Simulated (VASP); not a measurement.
# CrN (Pm-3m) in VASP: notebook

Runs on CrN. Level: PBE. Tasks: single point.

All numbers are computed with VASP 6.6.1; they aren't measurements. Logs are shortened: lines on timing, memory, paths and dates and some standing lists are left out, and cuts for length are marked.

### 1 The cell of the first run

Symmetry: Pm-3m, No. 221, cubic system. Conventional cell: a = 2.509 Å, b = 2.509 Å, c = 2.509 Å, α = 90.00°, β = 90.00°, γ = 90.00°. Cr (site symmetry m-3m) has 8 N at 2.17 Å and 6 Cr at 2.51 Å within 2.9 Å. N (site symmetry m-3m) has 8 Cr at 2.17 Å and 6 N at 2.51 Å within 2.9 Å.

### 2 Single point, PBE

File INCAR:

```
ALGO = Normal
EDIFF = 1E-6
ENCUT = 600
GGA = PE
GGA_COMPAT = False
ISIF = 2
ISMEAR = -1
LASPH = True
LCHARG = False
LREAL = False
LWAVE = False
NBANDS = 16
NELM = 120
PREC = Accurate
SIGMA = 0.05
```

File KPOINTS:

```
k-points
0
Gamma
  11 11 11
```

File POSCAR:

```
CrN
1.0
    2.5086900000      0.0000000000      0.0000000000
    0.0000000000      2.5086900000      0.0000000000
    0.0000000000      0.0000000000      2.5086900000
Cr N
1 1
Direct
    0.5000000000      0.5000000000      0.5000000000
    0.0000000000      0.0000000000      0.0000000000
```

Potentials or basis: VASP PAW PBE potentials, release 64 (Cr_pv, N).

On the command line:

```
$ cat potpaw_PBE.64/Cr_pv/POTCAR potpaw_PBE.64/N/POTCAR > POTCAR
$ mpirun -np 1 vasp_std > vasp.out
```

OUTCAR:

```text
EDIFF = 1E-6
   ENCUT = 600
   GGA = PE
   ISIF = 2
   ISMEAR = -1
   LASPH = True
   LREAL = False
   NELM = 120
   PREC = Accurate

 ion  position               nearest neighbor table
   1  0.500  0.500  0.500-   2 2.17   2 2.17   2 2.17   2 2.17   2 2.17   2 2.17   2 2.17   2 2.17

   2  0.000  0.000  0.000-   1 2.17   1 2.17   1 2.17   1 2.17   1 2.17   1 2.17   1 2.17   1 2.17

  LATTYP: Found a simple cubic cell.
 ALAT       =     2.5086900000

  Lattice vectors:

 A1 = (   2.5086900000,   0.0000000000,   0.0000000000)
 A2 = (   0.0000000000,   2.5086900000,   0.0000000000)
 A3 = (   0.0000000000,   0.0000000000,   2.5086900000)

Analysis of symmetry for initial positions (statically):
=====================================================================
 Subroutine PRICEL returns:
 Original cell was already a primitive cell.

 Routine SETGRP: Setting up the symmetry group for a
 simple cubic supercell.

 Subroutine GETGRP returns: Found 48 space group operations
 (whereof 48 operations were pure point group operations)
 out of a pool of 48 trial point group operations.

The static configuration has the point symmetry O_h .

Analysis of symmetry for dynamics (positions and initial velocities):
=====================================================================
 Subroutine PRICEL returns:
 Original cell was already a primitive cell.

 Routine SETGRP: Setting up the symmetry group for a
 simple cubic supercell.

 Subroutine GETGRP returns: Found 48 space group operations
 (whereof 48 operations were pure point group operations)
 out of a pool of 48 trial point group operations.

The dynamic configuration has the point symmetry O_h .

 Subroutine INISYM returns: Found 48 space group operations
 (whereof 48 operations are pure point group operations),
 and found     1 'primitive' translations

----------------------------------------------------------------------------------------

                                     Primitive cell

  volume of cell :      15.7885

  direct lattice vectors                    reciprocal lattice vectors
     2.508690000  0.000000000  0.000000000     0.398614416  0.000000000  0.000000000
[... 74 lines left out ...]
   NGX,Y,Z   is equivalent  to a cutoff of  13.25, 13.25, 13.25 a.u.
   NGXF,Y,Z  is equivalent  to a cutoff of  26.51, 26.51, 26.51 a.u.
 SYSTEM =  unknown system
   PREC   = accura    normal or accurate (medium, high low for compatibility)
   ISTART =      0    job   : 0-new  1-cont  2-samecut
   ICHARG =      2    charge: 1-file 2-atom 10-const
   ISPIN  =      1    spin polarized calculation?
   LNONCOLLINEAR =      F non collinear calculations
   LSORBIT =      F    spin-orbit coupling
   LASPH  =      T    aspherical Exc in radial PAW
   ENCUT  =  600.0 eV  44.10 Ry    6.64 a.u.   5.01  5.01  5.01*2*pi/ulx,y,z
   NELM   =    120;   NELMIN=  2; NELMDL= -5     # of ELM steps
   EDIFF  = 0.1E-05   stopping-criterion for ELM
   LREAL  =      F    real-space projection
   EDIFFG = 0.1E-04   stopping-criterion for IOM
   NSW    =      0    number of steps for IOM
   IBRION =     -1    ionic relax: 0-MD 1-quasi-New 2-CG
   NFREE  =      0    steps in history (QN), initial steepest desc. (CG)
   ISIF   =      2    stress and relaxation
   ISYM   =      2    0-nonsym 1-usesym 2-fastsym
   POTIM  = 0.5000    time-step for ionic-motion
   TEBEG  =    0.0;   TEEND  =   0.0 temperature during run
   PSTRESS=    0.0 pullay stress
   NELECT =      17.0000    total number of electrons
   NUPDOWN=      -1.0000    fix difference up-down
   EMIN   =  10.00;   EMAX   =-10.00  energy-range for DOS
   EFERMI =   0.00;   METHOD = LEGACY
   ISMEAR =    -1;   SIGMA  =   0.05  broadening in eV -4-tet -1-fermi 0-gaus
   EFERMI_NEDOS =   21; number of points for ismear=-14 and -15
   IALGO  =     38    algorithm
   IMIX   =      4    mixing-type and parameters
     AMIX     =   0.40;   BMIX     =  1.00
     AMIX_MAG =   1.60;   BMIX_MAG =  1.00
  volume/ion in A,a.u.               =       7.89        53.27
  Fermi-wavevector in a.u.,A,eV,Ry     =   1.677944  3.170854 38.307151  2.815496
  Thomas-Fermi vector in A             =   2.762121
   LORBIT       =      0    0 simple, 1 ext, 2 COOP (PROOUT), +10 PAW based schemes
   GGA     = PE    functional components
   LHFCALC =     F    Hartree Fock is set to
   AEXX    =    0.0000 exact exchange contribution
   IVDW    =     0    specifies the selected vdW correction
   LEPSILON=     F    determine dielectric tensor
   LRPA    =     F    only Hartree local field effects (RPA)
 non-spin polarized calculation
  energy-cutoff  :      600.00
  volume of cell :       15.79
 maximum number of plane-waves:       537
   NGX = 11   NGY = 11   NGZ = 11

 number of electron      16.9999997 magnetization

 Free energy of the ion-electron system (eV)
  ---------------------------------------------------
  ext. energy  EPLUGINS =         0.00000000
  ---------------------------------------------------
  free energy    TOTEN  =       -17.51560578 eV

  energy without entropy =      -17.49865111  energy(sigma->0) =      -17.50712844

 E-fermi :  12.1127     XC(G=0): -14.2529

 val. band max:       12.1065507902   @ k =   0.3636   0.2727   0.0000
 cond. band min:      12.1657867913   @ k =   0.2727   0.2727   0.0000
 fundamental gap:      0.0592360011
 Fermi energy:        12.1126904800

 k-point     1 :       0.0000    0.0000    0.0000
  band No.  band energies     occupation
      1     -31.4364      2.00000
      2     -31.4364      2.00000
      3     -31.4364      2.00000
      4      -6.2627      2.00000
      5       8.4316      2.00000
      6       8.4316      2.00000
[... 433 lines left out ...]
      3     -31.4432      2.00000
      4      -4.7948      2.00000
      5       5.5655      2.00000
      6       8.1832      2.00000
[... 8 lines left out ...]
     15      28.3094      0.00000
     16      28.4641      0.00000

 [... further k-points ...]
[... 5 lines left out ...]
  --------------------------------------------------------------------------------------
  -------------------------------------------------------------------------------------
  Total       -0.4747367     -0.4747367     -0.4747367     -0.0000000     -0.0000000     -0.0000000
  in kB      -48.1750791    -48.1750791    -48.1750791     -0.0000000     -0.0000000     -0.0000000
  external PRESSURE =     -48.1750791 kB  Pullay stress =       0.0000000 kB

 VOLUME and BASIS-vectors are now :
 -----------------------------------------------------------------------------
  energy-cutoff  :      600.00
  volume of cell :       15.79
      direct lattice vectors                 reciprocal lattice vectors
     2.508690000  0.000000000  0.000000000     0.398614416  0.000000000  0.000000000
     0.000000000  2.508690000  0.000000000     0.000000000  0.398614416  0.000000000
     0.000000000  0.000000000  2.508690000     0.000000000  0.000000000  0.398614416

 POSITION                                       TOTAL-FORCE (eV/Angst)
 -----------------------------------------------------------------------------------
      1.25435      1.25435      1.25435         0.000000      0.000000      0.000000
      0.00000      0.00000      0.00000         0.000000      0.000000      0.000000
 -----------------------------------------------------------------------------------
    total drift:                               -0.000000      0.000000     -0.000000

  FREE ENERGIE OF THE ION-ELECTRON SYSTEM (eV)
  ---------------------------------------------------
  free  energy   TOTEN  =       -17.5156057798 eV

  energy  without entropy=      -17.4986511068  energy(sigma->0) =      -17.50712844
```

OSZICAR:

```text
N       E                     dE             d eps       ncg     rms          rms(c)
DAV:   1     0.127112856174E+03    0.12711E+03   -0.10319E+04  1792   0.139E+03
DAV:   2    -0.176517524312E+02   -0.14476E+03   -0.13505E+03  2144   0.357E+02
DAV:   3    -0.220331772180E+02   -0.43814E+01   -0.43440E+01  2200   0.674E+01
DAV:   4    -0.220586259104E+02   -0.25449E-01   -0.25437E-01  2032   0.538E+00
DAV:   5    -0.220588131023E+02   -0.18719E-03   -0.18719E-03  1840   0.437E-01    0.204E+01
DAV:   6    -0.203739435299E+02    0.16849E+01   -0.13011E+01  2088   0.623E+01    0.157E+01
DAV:   7    -0.178102895974E+02    0.25637E+01   -0.10457E+01  2008   0.428E+01    0.631E+00
DAV:   8    -0.175214886049E+02    0.28880E+00   -0.54449E-01  1864   0.113E+01    0.134E+00
DAV:   9    -0.175161245424E+02    0.53641E-02   -0.33657E-02  2016   0.168E+00    0.488E-01
DAV:  10    -0.175160334542E+02    0.91088E-04   -0.24475E-03  2128   0.523E-01    0.232E-01
DAV:  11    -0.175156910778E+02    0.34238E-03   -0.22166E-03  1888   0.721E-01    0.977E-02
DAV:  12    -0.175156143628E+02    0.76715E-04   -0.99895E-05  1840   0.162E-01    0.305E-02
DAV:  13    -0.175156060375E+02    0.83253E-05   -0.23538E-05  1904   0.665E-02    0.521E-03
DAV:  14    -0.175156057798E+02    0.25767E-06   -0.36370E-07  1048   0.874E-03
   1 F= -.17515606E+02 E0= -.17507128E+02  d E =-.169547E-01
```

Run time: 12 s. Hardware: 1 thread of Intel Xeon 6455B, shared host; peak memory 0.13 GiB.

What came out:

```yaml
Free_energy: -17.5156 eV
Pressure: -4.8 GPa
```

Caveat: the run has no spin polarisation. Spin polarisation is off, so any magnetic state and its effect on volume and gap are missing.

### 3 Single point, PBE, collinear spin, ferromagnetic start

This run uses another cell than the first one, of 7.58 Å³/atom, 0.960 times its volume.

File INCAR:

```
SYSTEM = CrN
PREC = Accurate
ENCUT = 600
EDIFF = 1E-6
ISMEAR = -1
SIGMA = 0.05
LREAL = .False.
LASPH = .True.
NELM = 200
ALGO = Normal
ISIF = 2
LWAVE = .False.
LCHARG = .True.
ISPIN = 2
MAGMOM = 3 0
LORBIT = 11
LMAXMIX = 4
GGA = PE
LELF = .True.
LVHAR = .True.
NBANDS = 20
GGA_COMPAT = .False.
```

File KPOINTS:

```
Automatic mesh
0
Gamma
  11 11 11
  0 0 0
```

File POSCAR:

```
CrN
1.0
    2.4747846275      0.0000000000      0.0000000000
    0.0000000000      2.4747846275      0.0000000000
    0.0000000000      0.0000000000      2.4747846275
Cr N
1 1
Direct
    0.5000000000      0.5000000000      0.5000000000
    0.0000000000      0.0000000000      0.0000000000
```

Potentials or basis: VASP PAW PBE potentials, release 64 (Cr_pv, N).

On the command line:

```
$ cat potpaw_PBE.64/Cr_pv/POTCAR potpaw_PBE.64/N/POTCAR > POTCAR
$ mpirun -np 1 vasp_std > vasp.out
```

Run time: 29 s. Hardware: 1 thread of Intel Xeon 6455B, shared host; peak memory 0.15 GiB.

It converged, with:

| Quantity | Value |
| --- | --- |
| Free energy | -17.5290 eV |
| Pressure | 14.0 GPa |
| Net moment | 0.83 μB per cell |
| Site moments | Cr +0.93; N -0.11 μB |
| Valence electrons inside the program's atomic spheres | Cr 11.10; N 3.69 |

Levels at points of the mesh, in eV from the Fermi level:
Spin up:
```
           k point  band 5  band 6  band 7  band 8  band 9  band 10  band 11  band 12  band 13  band 14
(0.00, 0.00, 0.00)   -4.13   -4.13   -1.40   -1.40   -1.40     0.38     0.38     0.38     6.12     7.86
```
Spin down:
```csv
k point,band 5,band 6,band 7,band 8,band 9,band 10,band 11,band 12
"(0.00, 0.00, 0.00)",-3.62,-3.62,-1.56,-1.56,-1.56,1.52,1.52,1.52
```

Caveat: a cell with one magnetic atom can't hold antiferromagnetic order, which such compounds often take.
